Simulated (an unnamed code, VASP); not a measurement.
# SnH: VASP beside the unnamed code

One calculation is typed for both programs; each brings its own data sets. How far apart do they land? The cell is generated by rule, not measured, and may not be a known phase. The cell is taken from a series of runs on this material, whose earlier steps may have relaxed, scaled, displaced or heated it; both programs get it as it stands.

Method: plane waves, with VASP 6.6.1 beside it; LDA, in the unnamed code.

The structure was built from a prototype and need not be the compound's stable phase.

### Step 1. Starting point

Symmetry: P4_2/mmc, No. 131, tetragonal system. The conventional cell has a = 3.204 Å, b = 3.204 Å, c = 6.153 Å, α = 90.00°, β = 90.00°, γ = 90.00°. Sn has 4 H at 2.22 Å nearest. Nearest to H lie 4 Sn at 2.22 Å. Farther neighbours are not listed.

### Step 2. VASP: zone-centre phonons, LDA

Second derivatives magnify differences that forces hide, and they need a tight electronic threshold.

Lines of VASP's logs that name or quote its potential files are left out.

Input file INCAR:

```
SYSTEM = SnH
PREC = Accurate
ENCUT = 500
EDIFF = 1E-08
NELM = 120
ISMEAR = 1
SIGMA = 0.2
LREAL = .FALSE.
ALGO = Normal
GGA = CA
NBANDS = 21
LORBIT = 11
LWAVE = .FALSE.
LCHARG = .FALSE.
ISIF = 2
IBRION = 8
LASPH = .TRUE.
GGA_COMPAT = .FALSE.
KPAR = 2
```

Input file POSCAR:

```
SnH
1.0
    3.2044336889      0.0000000000      0.0000000000
    0.0000000000      3.2044336889      0.0000000000
    0.0000000000      0.0000000000      6.1531286746
Sn H
2 2
Direct
    0.0000000000      0.5000000000      0.0000000000
    0.5000000000      0.0000000000      0.5000000000
    0.0000000000      0.0000000000      0.7500000000
    0.0000000000      0.0000000000      0.2500000000
```

Input file KPOINTS:

```
Automatic mesh
0
Gamma
12 12 8
0 0 0
```

PAW data sets: Sn_d and H (LDA family, release 64).

The run is started by

```sh
$ mpirun -np 2 vasp_std
```

The program printed:

```text
[banner, memory and clock lines left out]
running    2 mpi-ranks, on    1 nodes
 distrk:  each k-point on    1 cores,    2 groups
 distr:  one band on    1 cores,    1 groups

 POSCAR found type information on POSCAR SnH
 POSCAR found :  2 types and       4 ions
 LDA part: xc-table for (Slater(with rela. corr.)+CA(PZ))
 , standard interpolation
 POSCAR, INCAR and KPOINTS ok, starting setup
 FFT: planning ... GRIDC
 FFT: planning ... GRID_SOFT
 FFT: planning ... GRID
 WAVECAR not read
 entering main loop
       N       E                     dE             d eps       ncg     rms          rms(c)
DAV:   1     0.228169094413E+03    0.22817E+03   -0.15406E+04  5954   0.210E+03
DAV:   2     0.961270995981E+01   -0.21856E+03   -0.21345E+03  5915   0.454E+02
DAV:   3    -0.140071740369E+02   -0.23620E+02   -0.23150E+02  7020   0.140E+02
DAV:   4    -0.147701417446E+02   -0.76297E+00   -0.76157E+00  6430   0.281E+01
DAV:   5    -0.147958656926E+02   -0.25724E-01   -0.25723E-01  8085   0.512E+00    0.367E+00
DAV:   6    -0.144780305743E+02    0.31784E+00   -0.23768E-01  7532   0.454E+00    0.181E+00
DAV:   7    -0.144239355085E+02    0.54095E-01   -0.24515E-01  7061   0.292E+00    0.404E-01
DAV:   8    -0.144237313023E+02    0.20421E-03   -0.29090E-02  6710   0.155E+00    0.143E-01
DAV:   9    -0.144235463920E+02    0.18491E-03   -0.19240E-03  7561   0.466E-01    0.683E-02
DAV:  10    -0.144234940026E+02    0.52389E-04   -0.32173E-04  6990   0.143E-01    0.254E-02
DAV:  11    -0.144234972036E+02   -0.32009E-05   -0.71499E-05  8131   0.710E-02    0.889E-03
DAV:  12    -0.144234960886E+02    0.11149E-05   -0.26657E-06  6436   0.137E-02    0.398E-03
DAV:  13    -0.144234959909E+02    0.97766E-07   -0.59102E-07  7007   0.486E-03    0.116E-03
DAV:  14    -0.144234959752E+02    0.15666E-07   -0.79073E-08  7725   0.391E-03    0.290E-04
DAV:  15    -0.144234959755E+02   -0.23874E-09   -0.47636E-09  3448   0.515E-04
   1 F= -.14423496E+02 E0= -.14423876E+02  d E =0.114111E-02
 Linear response reoptimize wavefunctions to high precision
DAV:   1    -0.144234959755E+02   -0.81855E-11   -0.47181E-10  3495   0.222E-04
 Linear response DOF=           5
 Linear response progress:
  Degree of freedom:   1/  5
       N       E                     dE             d eps       ncg     rms          rms(c)
RMM:   1    -0.209009230004E+00   -0.20901E+00    0.49115E-01 12989   0.955E+00
RMM:   2    -0.214395826329E+00   -0.53866E-02   -0.15845E-02 17734   0.944E-01    0.383E-02
RMM:   3    -0.214392575728E+00    0.32506E-05   -0.11924E-03 18278   0.253E-01    0.165E-02
RMM:   4    -0.214253868593E+00    0.13871E-03   -0.83676E-05 18865   0.717E-02    0.943E-03
RMM:   5    -0.214194020173E+00    0.59848E-04   -0.80178E-06 18393   0.211E-02    0.338E-03
RMM:   6    -0.214177887645E+00    0.16133E-04   -0.84429E-07 18938   0.709E-03    0.582E-04
RMM:   7    -0.214182964374E+00   -0.50767E-05   -0.14634E-07 18898   0.237E-03    0.167E-04
RMM:   8    -0.214182222440E+00    0.74193E-06    0.11574E-07 19179   0.876E-04    0.130E-04
RMM:   9    -0.214181491931E+00    0.73051E-06    0.24946E-07 18824   0.417E-04    0.148E-05
RMM:  10    -0.214181406956E+00    0.84975E-07    0.15857E-07 20386   0.191E-04    0.145E-05
RMM:  11    -0.214181334917E+00    0.72040E-07    0.11717E-07 19905   0.104E-04    0.372E-06
RMM:  12    -0.214181354444E+00   -0.19527E-07    0.10342E-07 19268   0.653E-05    0.289E-06
RMM:  13    -0.214181364686E+00   -0.10242E-07    0.73264E-08 17691   0.453E-05    0.112E-06
RMM:  14    -0.214181361153E+00    0.35335E-08    0.48565E-08 14768   0.345E-05    0.205E-06
 first order change of Fermi-energy   0.15913E-04
 force on displaced ion       1 direction 1 :  -0.254   0.000  -0.000
 Linear response progress:
  Degree of freedom:   2/  5
       N       E                     dE             d eps       ncg     rms          rms(c)
RMM:   1    -0.210433485562E+00   -0.21043E+00    0.36040E-01 13268   0.829E+00
RMM:   2    -0.215615192567E+00   -0.51817E-02   -0.14812E-02 17941   0.914E-01    0.420E-02
RMM:   3    -0.215674867199E+00   -0.59675E-04   -0.11333E-03 18340   0.241E-01    0.195E-02
RMM:   4    -0.215583274609E+00    0.91593E-04   -0.77563E-05 18834   0.688E-02    0.953E-03
RMM:   5    -0.215553769045E+00    0.29506E-04   -0.81797E-06 18595   0.212E-02    0.261E-03
RMM:   6    -0.215554469229E+00   -0.70018E-06   -0.84361E-07 19075   0.670E-03    0.762E-04
RMM:   7    -0.215557949690E+00   -0.34805E-05   -0.20820E-07 18474   0.239E-03    0.207E-04
RMM:   8    -0.215556076551E+00    0.18731E-05    0.43959E-08 19047   0.920E-04    0.115E-04
RMM:   9    -0.215555583700E+00    0.49285E-06    0.15882E-07 19537   0.372E-04    0.655E-06
RMM:  10    -0.215555630503E+00   -0.46804E-07    0.24566E-07 20284   0.179E-04    0.968E-06
RMM:  11    -0.215555537042E+00    0.93461E-07    0.19874E-07 19257   0.102E-04    0.498E-06
RMM:  12    -0.215555553091E+00   -0.16049E-07    0.13930E-07 19070   0.645E-05    0.225E-06
RMM:  13    -0.215555537751E+00    0.15340E-07    0.99527E-08 16550   0.454E-05    0.184E-06
RMM:  14    -0.215555506602E+00    0.31149E-07    0.69675E-08 16398   0.350E-05    0.399E-07
RMM:  15    -0.215555503101E+00    0.35008E-08    0.46143E-08 12481   0.284E-05    0.244E-07
 first order change of Fermi-energy   0.39929E-04
 force on displaced ion       1 direction 2 :   0.000  -0.000   0.000
 Linear response progress:
  Degree of freedom:   3/  5
       N       E                     dE             d eps       ncg     rms          rms(c)
RMM:   1    -0.233180898533E+00   -0.23318E+00    0.48849E-01 13092   0.908E+00
RMM:   2    -0.238935391555E+00   -0.57545E-02   -0.16295E-02 18075   0.994E-01    0.451E-02
RMM:   3    -0.239130111921E+00   -0.19472E-03   -0.13969E-03 18712   0.261E-01    0.190E-02
RMM:   4    -0.239081106308E+00    0.49006E-04   -0.97282E-05 19292   0.748E-02    0.123E-02
RMM:   5    -0.239062625301E+00    0.18481E-04   -0.28529E-05 18960   0.232E-02    0.395E-03
RMM:   6    -0.239057152345E+00    0.54730E-05   -0.72200E-06 19567   0.779E-03    0.111E-03
RMM:   7    -0.239057881328E+00   -0.72898E-06   -0.46291E-06 19297   0.255E-03    0.313E-04
RMM:   8    -0.239056845905E+00    0.10354E-05   -0.84691E-07 19581   0.979E-04    0.844E-05
RMM:   9    -0.239056301877E+00    0.54403E-06    0.47633E-07 19907   0.410E-04    0.110E-05
RMM:  10    -0.239056135390E+00    0.16649E-06    0.43855E-07 19997   0.194E-04    0.372E-06
RMM:  11    -0.239056114258E+00    0.21132E-07    0.17745E-07 20584   0.103E-04    0.235E-06
RMM:  12    -0.239056074287E+00    0.39971E-07    0.15386E-07 19210   0.623E-05    0.115E-06
RMM:  13    -0.239056056823E+00    0.17464E-07    0.80667E-08 18525   0.438E-05    0.346E-07
RMM:  14    -0.239056046367E+00    0.10456E-07    0.34263E-08 17440   0.346E-05    0.201E-07
RMM:  15    -0.239056038987E+00    0.73799E-08    0.16033E-08 16198   0.298E-05    0.187E-07
 first order change of Fermi-energy  -0.73871E-04
 force on displaced ion       1 direction 3 :   0.000   0.000  -2.937
 Linear response progress:
  Degree of freedom:   4/  5
       N       E                     dE             d eps       ncg     rms          rms(c)
RMM:   1    -0.145712934563E-01   -0.14571E-01   -0.21427E-04 25500   0.524E-01
RMM:   2    -0.141459393518E-01    0.42535E-03   -0.63437E-04 22541   0.133E-01    0.616E-02
RMM:   3    -0.143812034558E-01   -0.23526E-03   -0.49607E-05 25649   0.418E-02    0.350E-02
RMM:   4    -0.148256421311E-01   -0.44444E-03   -0.44039E-05 24772   0.336E-02    0.298E-03
RMM:   5    -0.148564900860E-01   -0.30848E-04   -0.10614E-06 26910   0.731E-03    0.102E-03
RMM:   6    -0.148542932810E-01    0.21968E-05   -0.43781E-08 26600   0.173E-03    0.560E-04
RMM:   7    -0.148550534444E-01   -0.76016E-06   -0.93424E-09 26798   0.478E-04    0.874E-05
RMM:   8    -0.148548170721E-01    0.23637E-06   -0.23778E-09 27136   0.129E-04    0.226E-05
RMM:   9    -0.148547845010E-01    0.32571E-07   -0.85645E-10 28079   0.374E-05    0.717E-06
RMM:  10    -0.148547619847E-01    0.22516E-07   -0.16990E-09 27732   0.151E-05    0.189E-06
RMM:  11    -0.148547660722E-01   -0.40875E-08   -0.50080E-11 26868   0.685E-06    0.448E-07
 first order change of Fermi-energy  -0.86562E-05
 force on displaced ion       3 direction 1 :  -0.482   0.000   0.003
 Linear response progress:
  Degree of freedom:   5/  5
       N       E                     dE             d eps       ncg     rms          rms(c)
RMM:   1    -0.163581270835E-01   -0.16358E-01   -0.11563E-03 17592   0.684E-01
RMM:   2    -0.149925302628E-01    0.13656E-02   -0.16462E-03 15810   0.242E-01    0.713E-02
RMM:   3    -0.152027710288E-01   -0.21024E-03   -0.99218E-05 16730   0.779E-02    0.402E-02
RMM:   4    -0.155945121326E-01   -0.39174E-03   -0.33239E-05 16686   0.386E-02    0.923E-03
RMM:   5    -0.157217536163E-01   -0.12724E-03   -0.41085E-06 18767   0.138E-02    0.225E-03
RMM:   6    -0.157268449857E-01   -0.50914E-05   -0.46056E-07 16236   0.529E-03    0.693E-04
RMM:   7    -0.157314231226E-01   -0.45781E-05   -0.11516E-07 18926   0.162E-03    0.359E-04
RMM:   8    -0.157311594974E-01    0.26363E-06   -0.19868E-08 18565   0.415E-04    0.194E-04
RMM:   9    -0.157309948605E-01    0.16464E-06    0.71375E-08 19105   0.146E-04    0.323E-05
RMM:  10    -0.157307956049E-01    0.19926E-06    0.48088E-09 19485   0.492E-05    0.678E-06
RMM:  11    -0.157308441973E-01   -0.48592E-07   -0.20995E-09 19236   0.180E-05    0.429E-06
RMM:  12    -0.157308403531E-01    0.38442E-08   -0.31787E-09 19639   0.837E-06    0.697E-07
 first order change of Fermi-energy   0.81581E-04
 force on displaced ion       3 direction 3 :   0.000   0.000  -0.336
 Linear response finished
```

From OUTCAR (step 2):

```text
ion  position               nearest neighbor table
   1  0.000  0.500  0.000-   3 2.22   4 2.22   3 2.22   4 2.22
   2  0.500  0.000  0.500-   3 2.22   4 2.22   3 2.22   4 2.22
   3  0.000  0.000  0.750-   1 2.22   2 2.22   1 2.22   2 2.22
   4  0.000  0.000  0.250-   1 2.22   2 2.22   1 2.22   2 2.22

  LATTYP: Found a simple tetragonal cell.
 ALAT       =     3.2044336889
 C/A-ratio  =     1.9201922311

 Subroutine GETGRP returns: Found 16 space group operations
 (whereof  8 operations were pure point group operations)

The static configuration has the point symmetry D_2h.
 The point group associated with its full space group is D_4h.

 Found    140 irreducible k-points:

   k-points           NKPTS =    140   k-points in BZ     NKDIM =    140   number of bands    NBANDS=     21

   dimension x,y,z NGX =    24 NGY =   24 NGZ =   48
   dimension x,y,z NGXF=    48 NGYF=   48 NGZF=   96

   ENCUT  =  500.0 eV  36.75 Ry    6.06 a.u.   5.84  5.84 11.22*2*pi/ulx,y,z

   NELECT =      30.0000    total number of electrons

 k-points in reciprocal lattice and weights: Automatic mesh
   0.00000000  0.00000000  0.00000000       0.001
   0.08333333  0.00000000  0.00000000       0.003
   0.16666667  0.00000000  0.00000000       0.003
   0.25000000  0.00000000  0.00000000       0.003
   0.33333333  0.00000000  0.00000000       0.003
   0.41666667  0.00000000  0.00000000       0.003
   0.50000000  0.00000000  0.00000000       0.002
   0.08333333  0.08333333  0.00000000       0.003
   0.16666667  0.08333333  0.00000000       0.007
[...]
0.50000000  0.41666667  0.50000000       0.003
   0.50000000  0.50000000  0.50000000       0.001

 average (electrostatic) potential at core
       1 -99.9510       2 -99.9510       3 -30.0379       4 -30.0379

  Total       -0.0564822     -0.0564822     -0.0187906      0.0000000      0.0000000      0.0000000
  in kB       -1.4322652     -1.4322652     -0.4764886      0.0000000      0.0000000      0.0000000
  external PRESSURE =      -1.1136730 kB  Pullay stress =       0.0000000 kB

  energy-cutoff  :      500.00
  volume of cell :       63.18
      direct lattice vectors                 reciprocal lattice vectors
     3.204433689  0.000000000  0.000000000     0.312067622  0.000000000  0.000000000
     0.000000000  3.204433689  0.000000000     0.000000000  0.312067622  0.000000000
     0.000000000  0.000000000  6.153128675     0.000000000  0.000000000  0.162518948

 POSITION                                       TOTAL-FORCE (eV/Angst)
 -----------------------------------------------------------------------------------
      0.00000      1.60222      0.00000         0.000000      0.000000     -0.000000
      1.60222      0.00000      3.07656         0.000000      0.000000     -0.000000
      0.00000      0.00000      4.61485        -0.000000     -0.000000      0.000000
      0.00000      0.00000      1.53828         0.000000      0.000000     -0.000000
 -----------------------------------------------------------------------------------
    total drift:                                0.000000      0.000000     -0.000000

 Eigenvectors and eigenvalues of the dynamical matrix
 ----------------------------------------------------

   1 f  =   15.096982 THz    94.857134 2PiTHz  503.581108 cm-1    62.436072 meV
             X         Y         Z           dx          dy          dz
      0.000000  1.602217  0.000000     0.000000   -0.000000   -0.000000
      1.602217  0.000000  3.076564    -0.000000    0.000000   -0.000000
      0.000000  0.000000  4.614847     0.012621    0.706994   -0.000000
      0.000000  0.000000  1.538282    -0.012621   -0.706994    0.000000

   2 f  =   15.096982 THz    94.857134 2PiTHz  503.581108 cm-1    62.436072 meV
             X         Y         Z           dx          dy          dz
      0.000000  1.602217  0.000000    -0.000000   -0.000000   -0.000000
      1.602217  0.000000  3.076564     0.000000   -0.000000   -0.000000
      0.000000  0.000000  4.614847    -0.706994    0.012621    0.000000
      0.000000  0.000000  1.538282     0.706994   -0.012621    0.000000

   3 f  =   10.806482 THz    67.899129 2PiTHz  360.465439 cm-1    44.691998 meV
             X         Y         Z           dx          dy          dz
      0.000000  1.602217  0.000000    -0.000000   -0.000000    0.000000
      1.602217  0.000000  3.076564     0.000000    0.000000    0.000000
      0.000000  0.000000  4.614847     0.000000   -0.000000   -0.707107
      0.000000  0.000000  1.538282     0.000000   -0.000000    0.707107

   4 f  =    6.905979 THz    43.391545 2PiTHz  230.358659 cm-1    28.560821 meV
             X         Y         Z           dx          dy          dz
      0.000000  1.602217  0.000000     0.000000    0.000000   -0.057718
      1.602217  0.000000  3.076564    -0.000000   -0.000000   -0.057718
      0.000000  0.000000  4.614847    -0.000000    0.000000    0.704747
      0.000000  0.000000  1.538282    -0.000000    0.000000    0.704747

   5 f  =    3.432248 THz    21.565451 2PiTHz  114.487473 cm-1    14.194631 meV
             X         Y         Z           dx          dy          dz
      0.000000  1.602217  0.000000    -0.000000   -0.000000   -0.707107
      1.602217  0.000000  3.076564     0.000000    0.000000    0.707107
      0.000000  0.000000  4.614847     0.000000   -0.000000   -0.000000
      0.000000  0.000000  1.538282     0.000000   -0.000000   -0.000000

   6 f  =    2.948947 THz    18.528780 2PiTHz   98.366283 cm-1    12.195859 meV
             X         Y         Z           dx          dy          dz
      0.000000  1.602217  0.000000    -0.279161    0.066063    0.000000
      1.602217  0.000000  3.076564     0.141200   -0.130610   -0.000000
      0.000000  0.000000  4.614847     0.601059    0.281216   -0.000000
      0.000000  0.000000  1.538282     0.601059    0.281216    0.000000

   7 f  =    2.948947 THz    18.528780 2PiTHz   98.366283 cm-1    12.195859 meV
             X         Y         Z           dx          dy          dz
      0.000000  1.602217  0.000000    -0.130610   -0.141200    0.000000
      1.602217  0.000000  3.076564     0.066063    0.279161   -0.000000
      0.000000  0.000000  4.614847     0.281216   -0.601059    0.000000
      0.000000  0.000000  1.538282     0.281216   -0.601059    0.000000

   8 f  =    0.061004 THz     0.383297 2PiTHz    2.034863 cm-1     0.252291 meV
             X         Y         Z           dx          dy          dz
      0.000000  1.602217  0.000000    -0.242259   -0.719640   -0.000000
      1.602217  0.000000  3.076564    -0.306125   -0.569505   -0.000000
      0.000000  0.000000  4.614847    -0.020301   -0.047725   -0.000000
      0.000000  0.000000  1.538282    -0.020301   -0.047725   -0.000000

   9 f  =    0.061004 THz     0.383297 2PiTHz    2.034863 cm-1     0.252291 meV
             X         Y         Z           dx          dy          dz
      0.000000  1.602217  0.000000    -0.569505    0.306125   -0.000000
      1.602217  0.000000  3.076564    -0.719640    0.242259   -0.000000
      0.000000  0.000000  4.614847    -0.047725    0.020301   -0.000000
      0.000000  0.000000  1.538282    -0.047725    0.020301   -0.000000

  10 f/i=    0.067741 THz     0.425632 2PiTHz    2.259612 cm-1     0.280156 meV
             X         Y         Z           dx          dy          dz
      0.000000  1.602217  0.000000    -0.000000    0.000000    0.704747
      1.602217  0.000000  3.076564    -0.000000    0.000000    0.704747
      0.000000  0.000000  4.614847    -0.000000    0.000000    0.057718
      0.000000  0.000000  1.538282    -0.000000    0.000000    0.057718

  11 f/i=    0.764216 THz     4.801714 2PiTHz   25.491518 cm-1     3.160544 meV
             X         Y         Z           dx          dy          dz
      0.000000  1.602217  0.000000     0.061580   -0.601214   -0.000000
      1.602217  0.000000  3.076564    -0.051431    0.719856    0.000000
      0.000000  0.000000  4.614847     0.020341    0.237786   -0.000000
      0.000000  0.000000  1.538282     0.020341    0.237786   -0.000000

  12 f/i=    0.764216 THz     4.801714 2PiTHz   25.491518 cm-1     3.160544 meV
             X         Y         Z           dx          dy          dz
      0.000000  1.602217  0.000000     0.719856    0.051431   -0.000000
      1.602217  0.000000  3.076564    -0.601214   -0.061580   -0.000000
      0.000000  0.000000  4.614847     0.237786   -0.020341   -0.000000
      0.000000  0.000000  1.538282     0.237786   -0.020341   -0.000000

 ELASTIC MODULI CONTR FROM IONIC RELAXATION (kBar)
 Direction    XX          YY          ZZ          XY          YZ          ZX
 --------------------------------------------------------------------------------
 XX        -518.6368    518.6368      0.0000      0.0000     -0.0000     -0.0000
 YY         518.6368   -518.6368      0.0000      0.0000      0.0000      0.0000
 ZZ           0.0000      0.0000      0.0000      0.0000      0.0000      0.0000
 XY           0.0000      0.0000      0.0000      0.0000      0.0000      0.0000
 YZ          -0.0000      0.0000      0.0000      0.0000   -117.0129      0.0000
 ZX          -0.0000      0.0000      0.0000      0.0000      0.0000   -117.1410
 --------------------------------------------------------------------------------
```

(Part 1 of 2 ends here.)

[Lines on the potential files, build, host, timing and source positions are cut from VASP's logs without a mark.]

[Logs are printed without paths, hosts, clocks, repeated set-up lines and the standing remarks that a program may print on its own settings, such as how far it seeks lower states.]

[Hosts, paths, dates, database ids (printed as entryN), source tags and the programs' standing remarks are cut or masked in the printed files.]

[VASP runs that did not converge can be left out without a line of their own.]
